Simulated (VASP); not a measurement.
All values below come from LDA (Ceperley-Alder, Perdew-Zunger), VASP's LDA PAW potentials (set 64) (plane waves; VASP 6.6.1).

Input for VASP

**KPOINTS**
```
Automatic
0
Gamma
  7 7 7
```

INCAR:
```
SYSTEM=Mg2Si
LASPH=.TRUE.
NELM=100   ! most electronic steps
LCHARG=.FALSE.
PREC=Accurate
EDIFFG=-0.01   ! ionic stop
ENCUT=520   ! plane-wave cut-off (eV)
ALGO=Normal   ! blocked Davidson
ISIF=3
ISMEAR=0   ! Gaussian
LREAL=.FALSE.
LWAVE=.FALSE.
EDIFF=1E-6   ! SCF stop (eV)
SIGMA=0.05
NSW=60   ! most ionic steps
IBRION=2   ! conjugate gradients
```

File POSCAR:
```
Mg2Si
1.0
  0.0000000000   3.1750000000   3.1750000000
  3.1750000000   0.0000000000   3.1750000000
  3.1750000000   3.1750000000   0.0000000000
Mg Si
2 1
Direct
  0.2500000000   0.2500000000   0.2500000000
  0.7500000000   0.7500000000   0.7500000000
  0.0000000000   0.0000000000   0.0000000000
```

POTCAR, in this order: Mg Si (LDA.64 set). Program: vasp_std.

What VASP printed:

**OSZICAR**
```
       N       E                     dE             d eps       ncg     rms          rms(c)
DAV:   1     0.296216420716E+01    0.29622E+01   -0.26341E+03   320   0.703E+02
DAV:   2    -0.103980008807E+02   -0.13360E+02   -0.13066E+02   456   0.652E+01
DAV:   3    -0.107130230991E+02   -0.31502E+00   -0.31502E+00   432   0.109E+01
DAV:   4    -0.107142809118E+02   -0.12578E-02   -0.12578E-02   480   0.802E-01
DAV:   5    -0.107142849408E+02   -0.40290E-05   -0.40290E-05   480   0.344E-02    0.358E+00
DAV:   6    -0.101814544020E+02    0.53283E+00   -0.13744E+00   368   0.480E+00    0.193E+00
DAV:   7    -0.101038459935E+02    0.77608E-01   -0.38299E-01   432   0.270E+00    0.927E-01
DAV:   8    -0.100989387759E+02    0.49072E-02   -0.10798E-02   352   0.747E-01    0.188E-01
DAV:   9    -0.100988707303E+02    0.68046E-04   -0.31318E-04   424   0.105E-01    0.112E-01
DAV:  10    -0.100988793875E+02   -0.86571E-05   -0.62525E-05   456   0.423E-02    0.556E-02
DAV:  11    -0.100988784649E+02    0.92255E-06   -0.44041E-06   360   0.118E-02
   1 F= -.10098878E+02 E0= -.10098878E+02  d E =-.100989E+02
       N       E                     dE             d eps       ncg     rms          rms(c)
DAV:   1    -0.101420377447E+02   -0.43158E-01   -0.47529E-01   400   0.391E+00    0.564E-01
DAV:   2    -0.101268304905E+02    0.15207E-01   -0.43601E-02   352   0.102E+00    0.304E-01
DAV:   3    -0.101243034579E+02    0.25270E-02   -0.11587E-02   384   0.497E-01    0.623E-02
DAV:   4    -0.101241429828E+02    0.16048E-03   -0.26314E-04   328   0.124E-01    0.437E-02
DAV:   5    -0.101240803038E+02    0.62679E-04   -0.21948E-05   424   0.329E-02    0.182E-02
DAV:   6    -0.101240800091E+02    0.29474E-06   -0.28962E-07   264   0.378E-03
   2 F= -.10124080E+02 E0= -.10124078E+02  d E =-.252015E-01
       N       E                     dE             d eps       ncg     rms          rms(c)
DAV:   1    -0.101242710941E+02   -0.19079E-03   -0.18457E-03   400   0.243E-01    0.353E-02
DAV:   2    -0.101242102394E+02    0.60855E-04   -0.17300E-04   376   0.643E-02    0.186E-02
DAV:   3    -0.101241999668E+02    0.10273E-04   -0.47785E-05   424   0.317E-02    0.382E-03
DAV:   4    -0.101241993264E+02    0.64039E-06   -0.10454E-06   264   0.781E-03
   3 F= -.10124199E+02 E0= -.10124198E+02  d E =-.253209E-01
```

**OUTCAR**
```
------------------------ aborting loop because EDIFF is reached ----------------------------------------
  FORCE on cell =-STRESS in cart. coord.  units (eV):
  Direction    XX          YY          ZZ          XY          YZ          ZX
  --------------------------------------------------------------------------------------
  Total        0.0000777      0.0000777      0.0000777      0.0000000     -0.0000000     -0.0000000
  in kB        0.0020384      0.0020384      0.0020384      0.0000000     -0.0000000     -0.0000000
  external PRESSURE =       0.0020384 kB  Pullay stress =       0.0000000 kB
  volume of cell :       61.03
      direct lattice vectors                 reciprocal lattice vectors
     0.000000000  3.124975784  3.124975784    -0.160001240  0.160001240  0.160001240
     3.124975784  0.000000000  3.124975784     0.160001240 -0.160001240  0.160001240
     3.124975784  3.124975784  0.000000000     0.160001240  0.160001240 -0.160001240
  FREE ENERGIE OF THE ION-ELECTRON SYSTEM (eV)
  ---------------------------------------------------
  free  energy   TOTEN  =       -10.1241993264 eV

  energy  without entropy=      -10.1241967572  energy(sigma->0) =      -10.12419804

 reached required accuracy - stopping structural energy minimisation
```
(Selected blocks of OUTCAR.)

**CONTCAR**
```
Mg2Si
   1.00000000000000
     0.0000000000000000    3.1249757836824328    3.1249757836824328
     3.1249757836824328    0.0000000000000000    3.1249757836824328
     3.1249757836824328    3.1249757836824328    0.0000000000000000
  Mg              Si
     2     1
Direct
     0.2500000000000000    0.2500000000000000    0.2500000000000000
     0.7500000000000000    0.7500000000000000    0.7500000000000000
     0.0000000000000000    0.0000000000000000    0.0000000000000000
```

Energy and stress use the plane-wave basis of the starting cell.

The compound is Mg2Si in the antifluorite structure. This run relaxes it. Symmetry was kept, so distortions that lower it aren't found.
